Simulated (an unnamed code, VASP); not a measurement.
# InGa5As6 in two plane-wave programs, part 2 of 2

One calculation is typed for both programs; each brings its own data sets. How far apart do they land? The cell is taken from a series of runs on this material, whose earlier steps may have relaxed, scaled, displaced or heated it; both programs get it as it stands.

VASP 6.6.1 and the unnamed code.

So far. Step 2 (VASP: single point, PBEsol, pair 1): The run ends at a pressure of 0.13 GPa, with forces up to 0.0056 eV/Å. Step 3 (unnamed code: single point, PBEsol, pair 1): The run ends at a pressure of -0.02 GPa, with forces up to 0.0065 eV/Å.

## 4. Comparison

Known differences besides the potentials themselves: fixed occupations in the unnamed code, narrow Gaussian smearing in VASP; the data sets hold 168 valence electrons in the unnamed code (on its PAW soft_1 files) and 108 in VASP; the cutoff is 420 eV in the unnamed code and 500 eV in VASP; the unnamed code makes its cores anew for this functional, VASP keeps those of its PBE data sets. Total energies have different zeros and are not compared.

Compared:

```csv
quantity,unnamed code,VASP,difference
pressure (GPa),-0.02,0.13,-0.15
gap on the k mesh (eV),0.182,0.191,-0.009
```

A gap on the mesh is an upper bound, since the band edges may lie between its points.

## 5. The unnamed code: single point, PBEsol, pair 2

With cell and atoms fixed, the geometry can't cause a difference; cores, projectors, grids and the points listed under the comparison can.

The cell is taken from a series of runs on this material, whose earlier steps may have relaxed, scaled, displaced or heated it; both programs get it as it stands.

Input file input.yaml:

```yaml
crystal:
  lattice:
    - [4.0514542799, 0.0, 0.0]
    - [0.0, 4.0522658251, 0.0]
    - [0.0, 0.0, 17.1996840665]
  atoms:
    - { symbol: In, position: [0.0, 0.0, 0.0502204666] }
    - { symbol: As, position: [0.5, 0.0, 0.1447624294] }
    - { symbol: Ga, position: [0.5, 0.5, 0.2252626828] }
    - { symbol: As, position: [0.0, 0.5, 0.3065850392] }
    - { symbol: Ga, position: [0.0, 0.0, 0.3877817356] }
    - { symbol: As, position: [0.5, 0.0, 0.4690004033] }
    - { symbol: Ga, position: [0.5, 0.5, 0.5501807665] }
    - { symbol: As, position: [0.0, 0.5, 0.6313782432] }
    - { symbol: Ga, position: [0.0, 0.0, 0.7126023475] }
    - { symbol: As, position: [0.5, 0.0, 0.7938317561] }
    - { symbol: Ga, position: [0.5, 0.5, 0.8751659697] }
    - { symbol: As, position: [0.0, 0.5, 0.9556988446] }
kpoints:
  mp_grid: { grid: [6, 6, 2] }
  band_path:
    path:
      - [[0.0, 0.0, 0.0], [0.5, 0.0, 0.0], [0.5, 0.5, 0.0], [0.0, 0.5, 0.0], [0.0, 0.0, 0.0], [0.0, 0.0, 0.5], [0.5, 0.0, 0.5], [0.5, 0.5, 0.5], [0.0, 0.5, 0.5], [0.0, 0.0, 0.5]]
      - [[0.5, 0.0, 0.0], [0.5, 0.0, 0.5]]
      - [[0.0, 0.5, 0.0], [0.0, 0.5, 0.5]]
      - [[0.5, 0.5, 0.0], [0.5, 0.5, 0.5]]
    npoints: 10
hamiltonian:
  xc: pbesol
  pseudopotentials: { kind: paw, paw: { folder: soft_1 }, xc_functional: pbe }
scf:
  occupations: { method: fermi_dirac, width: 0.02 }
  n_extra_bands: 8
output:
  eigenvalues: true
  forces: true
  stress: true
  write_density: true
  write_potential: true
  elf: true
  volumetric_format: npy
```

Run with:

```
$ dft run input.yaml --threads 3 --pin off --max-ram 92160MiB --backend cuda --events-out ev --progress --plain --runs-dir out --devices 1 --max-vram 13GiB
```

Numbers of over 12 decimals in the logs are rounded to 6 here.

The log of the run:

```text
[...]
GPUs: using 1 of 1 available (devices: 1).
[...]
GPU FFT provider: cuFFT
GPU libraries: cuBLAS 13.8.2, cuFFT 12.4.0, cuSOLVER 12.3.4
Crystal: 12 atoms, lattice volume = 282.377 Å³
Basis set: ecut = 420 eV, 5545 PW (Γ), exchange–correlation on 60×60×240 points (8 copies of the dense FFT grid, shifted against one another)
[...]
k-point 0: bands = [... 80 lower, 6.8444, 7.6534, 7.7254, 7.7267, 7.9088, 8.9758, 9.0586, 9.2446, ... 4 higher]
  k-point 1: bands = [... 80 lower, 7.2954, 7.2968, 7.5006, 7.5022, 8.9504, 8.9532, 9.1667, 9.2061, ... 4 higher]
  k-point 2: bands = [... 80 lower, 6.8558, 6.8910, 7.0698, 7.6229, 9.2401, 9.3761, 9.6019, 9.6639, ... 4 higher]
  k-point 31: bands = [... 80 lower, 4.8951, 4.9287, 4.9287, 4.9555, 9.5467, 9.5471, 9.6201, 9.6202, ... 4 higher]
[key lines of the parts left out:]
SCF converged after 10 iterations
Free energy (F): -53123.068722 eV
Fermi energy:    7.824672 eV
P = ⅓ Tr σ = -0.0144 GPa (-0.144 kbar)
```

It took 23 s on 1 × NVIDIA H100 80GB HBM3 (shared by up to 6 runs) with 3 threads of AMD EPYC 7R13 (Zen 3), shared host; peak memory 1.3 GiB.

## 6. VASP: single point, PBEsol, pair 2

The same cell, functional, mesh and smearing now go to VASP, with its own data sets.

Input file INCAR:

```
SYSTEM = InGa5As6
PREC = Accurate
ENCUT = 500
EDIFF = 1E-06
NELM = 120
ISMEAR = -1
SIGMA = 0.02
LREAL = .FALSE.
ALGO = Normal
GGA = PS
NBANDS = 66
LORBIT = 11
LWAVE = .FALSE.
LCHARG = .FALSE.
ISIF = 2
LASPH = .TRUE.
GGA_COMPAT = .FALSE.
EFERMI = MIDGAP
KPAR = 2
```

Input file POSCAR:

```
InGa5As6
1.0
    4.0514542799      0.0000000000      0.0000000000
    0.0000000000      4.0522658251      0.0000000000
    0.0000000000      0.0000000000     17.1996840665
In As Ga
1 6 5
Direct
    0.0000000000      0.0000000000      0.0502204666
    0.5000000000      0.0000000000      0.1447624294
    0.0000000000      0.5000000000      0.3065850392
    0.5000000000      0.0000000000      0.4690004033
    0.0000000000      0.5000000000      0.6313782432
    0.5000000000      0.0000000000      0.7938317561
    0.0000000000      0.5000000000      0.9556988446
    0.5000000000      0.5000000000      0.2252626828
    0.0000000000      0.0000000000      0.3877817356
    0.5000000000      0.5000000000      0.5501807665
    0.0000000000      0.0000000000      0.7126023475
    0.5000000000      0.5000000000      0.8751659697
```

Input file KPOINTS:

```
Automatic mesh
0
Gamma
6 6 2
0 0 0
```

PAW data sets: In_d, As and Ga_d (PBE family, release 64).

Run with:

```
$ mpirun -np 2 vasp_std
```

The log of the run:

```text
[banner, memory and clock lines left out]
running    2 mpi-ranks, on    1 nodes
[...]
[... a notice as in an earlier step ...]

 LDA part: xc-table for (Slater+PW92), standard interpolation
 POSCAR, INCAR and KPOINTS ok, starting setup
[...]
entering main loop
       N       E                     dE             d eps       ncg     rms          rms(c)
DAV:   1     0.106117514275E+04    0.10612E+04   -0.45991E+04  4520   0.220E+03
DAV:   2     0.152271186758E+03   -0.90890E+03   -0.87656E+03  4424   0.622E+02
DAV:   3    -0.387013288214E+02   -0.19097E+03   -0.18156E+03  4938   0.206E+02
DAV:   4    -0.543733834843E+02   -0.15672E+02   -0.15445E+02  5142   0.571E+01
[...]
DAV:  13    -0.537713387376E+02   -0.17744E-04   -0.20241E-04  5356   0.933E-02    0.146E-02
DAV:  14    -0.537713369094E+02    0.18282E-05   -0.14026E-05  5138   0.951E-02    0.986E-03
DAV:  15    -0.537713366375E+02    0.27192E-06   -0.59831E-06  4928   0.623E-02
   1 F= -.53771337E+02 E0= -.53771299E+02  d E =-.762007E-04
```

Parts of OUTCAR (step 6):

```text
  Total        0.2453091      0.2063733      0.2325721      0.0000000      0.0000000      0.0000000
  in kB        1.3918580      1.1709406      1.3195895      0.0000000      0.0000000      0.0000000
  external PRESSURE =       1.2941294 kB  Pullay stress =       0.0000000 kB

 POSITION                                       TOTAL-FORCE (eV/Angst)
 -----------------------------------------------------------------------------------
      0.00000      0.00000      0.86378         0.000000      0.000000     -0.000874
      2.02573      0.00000      2.48987         0.000000      0.000000     -0.001746
      0.00000      2.02613      5.27317         0.000000      0.000000      0.000510
      2.02573      0.00000      8.06666         0.000000      0.000000      0.001215
      0.00000      2.02613     10.85951         0.000000      0.000000      0.000763
      2.02573      0.00000     13.65366         0.000000      0.000000      0.000313
      0.00000      2.02613     16.43772         0.000000      0.000000     -0.000298
      2.02573      2.02613      3.87445         0.000000      0.000000     -0.005559
      0.00000      0.00000      6.66972         0.000000      0.000000      0.000092
      2.02573      2.02613      9.46294         0.000000      0.000000      0.000832
      0.00000      0.00000     12.25654         0.000000      0.000000      0.000271
      2.02573      2.02613     15.05258         0.000000      0.000000      0.004479
 -----------------------------------------------------------------------------------
    total drift:                                0.000000      0.000000      0.003151

  FREE ENERGIE OF THE ION-ELECTRON SYSTEM (eV)
  ---------------------------------------------------
  free  energy   TOTEN  =       -53.7713366375 eV

  energy  without entropy=      -53.7712604368  energy(sigma->0) =      -53.77129854

[... 2 parts as in an earlier step ...]

[... 1 further part left out ...]
[key lines of the parts left out:]
E-fermi :   4.0202
```

The run ends at a pressure of 0.13 GPa, with forces up to 0.0056 eV/Å.

## 7. Differences

What differs besides the data sets and the points named for the pairs above, as far as they apply: the data sets hold 168 valence electrons in the unnamed code (on its PAW soft_1 files) and 108 in VASP. Total energies have different zeros and are not compared.

The two programs side by side:

```csv
quantity,unnamed code,VASP,difference
pressure (GPa),-0.01,0.13,-0.14
gap on the k mesh (eV),0.182,0.191,-0.009
```

A gap on the mesh is an upper bound, since the band edges may lie between its points.

## 8. VASP: single point, PBEsol, pair 3

A single point takes one fixed geometry, so differences don't come from the geometry; what else differs is listed under the comparison.

Changes to INCAR since step 6:

```diff
@@ -1,2 +1,2 @@
-SYSTEM = InGa5As6
+SYSTEM = InGa2As3
 PREC = Accurate
@@ -17,3 +17,2 @@
 GGA_COMPAT = .FALSE.
-EFERMI = MIDGAP
 KPAR = 2
```

Input file POSCAR:

```
InGa2As3
1.0
    4.0998049617      0.0000000000      0.0000000000
    0.0000000000      4.0997602379      0.0000000000
    0.0000000000      0.0000000000     17.4545364777
In As Ga
2 6 4
Direct
    0.0000000000      0.0000000000      0.0464998106
    0.5000000000      0.5000000000      0.2294969472
    0.5000000000      0.0000000000      0.1379990857
    0.0000000000      0.5000000000      0.3217696656
    0.5000000000      0.0000000000      0.4796056968
    0.0000000000      0.5000000000      0.6379725362
    0.5000000000      0.0000000000      0.7963573513
    0.0000000000      0.5000000000      0.9542182595
    0.0000000000      0.0000000000      0.4002915621
    0.5000000000      0.5000000000      0.5587840139
    0.0000000000      0.0000000000      0.7171678350
    0.5000000000      0.5000000000      0.8756871783
```

KPOINTS is that of step 6.

Run with:

```
$ mpirun -np 2 vasp_std
```

The log of the run:

```text
[banner, memory and clock lines left out]
running    2 mpi-ranks, on    1 nodes
[...]
[... a notice as in an earlier step ...]

|                                                                             |
|           W    W    AA    RRRRR   N    N  II  N    N   GGGG   !!!           |
|           W    W   A  A   R    R  NN   N  II  NN   N  G    G  !!!           |
|           W    W  A    A  R    R  N N  N  II  N N  N  G       !!!           |
|           W WW W  AAAAAA  RRRRR   N  N N  II  N  N N  G  GGG   !            |
|           WW  WW  A    A  R   R   N   NN  II  N   NN  G    G                |
|           W    W  A    A  R    R  N    N  II  N    N   GGGG   !!!           |
|                                                                             |
|     Inconsistent Bravais lattice types found for crystalline and            |
|     reciprocal lattice:                                                     |
|                                                                             |
[...]
|                                                                             |
|     Suggested SOLUTIONS:                                                    |
|      ) Refine the lattice parameters of your structure,                     |
|      ) and/or try changing SYMPREC.                                         |
|                                                                             |

 LDA part: xc-table for (Slater+PW92), standard interpolation
 POSCAR, INCAR and KPOINTS ok, starting setup
[...]
entering main loop
       N       E                     dE             d eps       ncg     rms          rms(c)
DAV:   1     0.107602576652E+04    0.10760E+04   -0.45630E+04  4548   0.212E+03
DAV:   2     0.157533304646E+03   -0.91849E+03   -0.88634E+03  4368   0.607E+02
DAV:   3    -0.380197166675E+02   -0.19555E+03   -0.18703E+03  4914   0.219E+02
DAV:   4    -0.537684609414E+02   -0.15749E+02   -0.15505E+02  5160   0.597E+01
[...]
DAV:  13    -0.530918017090E+02   -0.10016E-04   -0.90152E-05  5904   0.665E-02    0.273E-02
DAV:  14    -0.530918038743E+02   -0.21654E-05   -0.11562E-05  4628   0.570E-02    0.119E-02
DAV:  15    -0.530918043677E+02   -0.49331E-06   -0.69312E-06  4768   0.234E-02
   1 F= -.53091804E+02 E0= -.53091245E+02  d E =-.111834E-02
```

Parts of OUTCAR (step 8):

```text
  Total        0.1532814      0.1547441      0.1559634      0.0000000      0.0000000      0.0000000
  in kB        0.8370859      0.8450741      0.8517324      0.0000000      0.0000000      0.0000000
  external PRESSURE =       0.8446308 kB  Pullay stress =       0.0000000 kB

 POSITION                                       TOTAL-FORCE (eV/Angst)
 -----------------------------------------------------------------------------------
      0.00000      0.00000      0.81163         0.000000      0.000000     -0.001529
      2.04990      2.04988      4.00576         0.000000      0.000000      0.001164
      2.04990      0.00000      2.40871         0.000000      0.000000     -0.000301
      0.00000      2.04988      5.61634         0.000000      0.000000     -0.002271
      2.04990      0.00000      8.37130         0.000000      0.000000     -0.000416
      0.00000      2.04988     11.13551         0.000000      0.000000      0.000676
      2.04990      0.00000     13.90005         0.000000      0.000000      0.000853
      0.00000      2.04988     16.65544         0.000000      0.000000      0.001949
      0.00000      0.00000      6.98690         0.000000      0.000000     -0.000829
      2.04990      2.04988      9.75332         0.000000      0.000000      0.000036
      0.00000      0.00000     12.51783         0.000000      0.000000      0.001316
      2.04990      2.04988     15.28471         0.000000      0.000000     -0.000649
 -----------------------------------------------------------------------------------
    total drift:                                0.000000      0.000000     -0.000830

  FREE ENERGIE OF THE ION-ELECTRON SYSTEM (eV)
  ---------------------------------------------------
  free  energy   TOTEN  =       -53.0918043677 eV

  energy  without entropy=      -53.0906860259  energy(sigma->0) =      -53.09124520

[... 1 part as in an earlier step ...]

[... 2 further parts left out ...]
[key lines of the parts left out:]
E-fermi :   4.0308
```

The run ends at a pressure of 0.08 GPa, with forces up to 0.0023 eV/Å.

## 9. The unnamed code: single point, PBEsol, pair 3

The same cell, functional, mesh and smearing now go to the unnamed code, which takes its cutoff from its data sets.

The cell is taken from a series of runs on this material, whose earlier steps may have relaxed, scaled, displaced or heated it; both programs get it as it stands.

input.yaml, the sections that differ from step 5:

```yaml
crystal:
  lattice:
    - [4.0998049617, 0.0, 0.0]
    - [0.0, 4.0997602379, 0.0]
    - [0.0, 0.0, 17.4545364777]
  atoms:
    - { symbol: In, position: [0.0, 0.0, 0.0464998106] }
    - { symbol: As, position: [0.5, 0.0, 0.1379990857] }
    - { symbol: In, position: [0.5, 0.5, 0.2294969472] }
    - { symbol: As, position: [0.0, 0.5, 0.3217696656] }
    - { symbol: Ga, position: [0.0, 0.0, 0.4002915621] }
    - { symbol: As, position: [0.5, 0.0, 0.4796056968] }
    - { symbol: Ga, position: [0.5, 0.5, 0.5587840139] }
    - { symbol: As, position: [0.0, 0.5, 0.6379725362] }
    - { symbol: Ga, position: [0.0, 0.0, 0.717167835] }
    - { symbol: As, position: [0.5, 0.0, 0.7963573513] }
    - { symbol: Ga, position: [0.5, 0.5, 0.8756871783] }
    - { symbol: As, position: [0.0, 0.5, 0.9542182595] }
# kpoints, hamiltonian, scf, output: as in step 5
```

Run with:

```
$ dft run input.yaml --threads 3 --pin off --max-ram 92160MiB --backend cuda --events-out ev --progress --plain --runs-dir out --devices 1 --max-vram 13GiB
```

The log of the run:

```text
[...]
GPUs: using 1 of 1 available (devices: 1).
[...]
GPU FFT provider: cuFFT
GPU libraries: cuBLAS 13.8.2, cuFFT 12.4.0, cuSOLVER 12.3.4
Crystal: 12 atoms, lattice volume = 293.380 Å³
Basis set: ecut = 420 eV, 5731 PW (Γ), exchange–correlation on 60×60×240 points (8 copies of the dense FFT grid, shifted against one another)
[...]
k-point 0: bands = [... 80 lower, 6.7353, 7.5504, 7.6582, 7.6638, 7.6639, 8.8382, 8.8809, 9.2133, ... 4 higher]
  k-point 1: bands = [... 80 lower, 7.1937, 7.1937, 7.4794, 7.4796, 8.7564, 8.8323, 8.9755, 8.9966, ... 4 higher]
  k-point 2: bands = [... 80 lower, 6.7668, 6.7738, 7.0420, 7.5686, 9.1039, 9.1602, 9.4377, 9.4961, ... 4 higher]
  k-point 31: bands = [... 80 lower, 4.9299, 4.9337, 4.9455, 4.9455, 9.4405, 9.4455, 9.5502, 9.5653, ... 4 higher]
[key lines of the parts left out:]
SCF converged after 10 iterations
Free energy (F): -54905.017070 eV
Fermi energy:    7.676507 eV
P = ⅓ Tr σ = -0.0009 GPa (-0.009 kbar)
```

Elapsed: 19 s, on 1 × NVIDIA H100 80GB HBM3 (shared by up to 6 runs) with 3 threads of AMD EPYC 7R13 (Zen 3), shared host; peak memory 1.3 GiB.

## 10. Differences

What differs besides the data sets and the points named for the pairs above, as far as they apply: the data sets hold 168 valence electrons in the unnamed code (on its PAW soft_1 files) and 108 in VASP. Total energies have different zeros and are not compared.

Compared:

```csv
quantity,unnamed code,VASP,difference
pressure (GPa),0.00,0.08,-0.09
```

## 11. Summary of results

```yaml
difference_in_gap_on_the_k_mesh_single_point_pbesol_pair_1: -0.0090 eV
difference_in_gap_on_the_k_mesh_single_point_pbesol_pair_2: -0.0091 eV
difference_in_pressure_single_point_pbesol_pair_3: -0.085 GPa
```

In words: The difference in gap on the k mesh is -0.0091 eV (single point, PBEsol, pair 2), within the 0.08 eV picked in this series as the mark of a large difference. The data sets hold unlike numbers of valence electrons (168 in the unnamed code and 108 in VASP), so part of the differences may come from the potentials. Pairs 1 and 2 hold one cell, so they aren't independent. How closely two codes agree says nothing of how well the functional describes the real material.

[Lines on the potential files, build, host, timing and source positions are cut from VASP's logs without a mark.]

[Logs are printed without paths, hosts, clocks, repeated set-up lines and the standing remarks that a program may print on its own settings, such as how far it seeks lower states.]

[Hosts, paths, dates, database ids (printed as entryN), source tags and the programs' standing remarks are cut or masked in the printed files.]

[VASP runs that did not converge can be left out without a line of their own.]
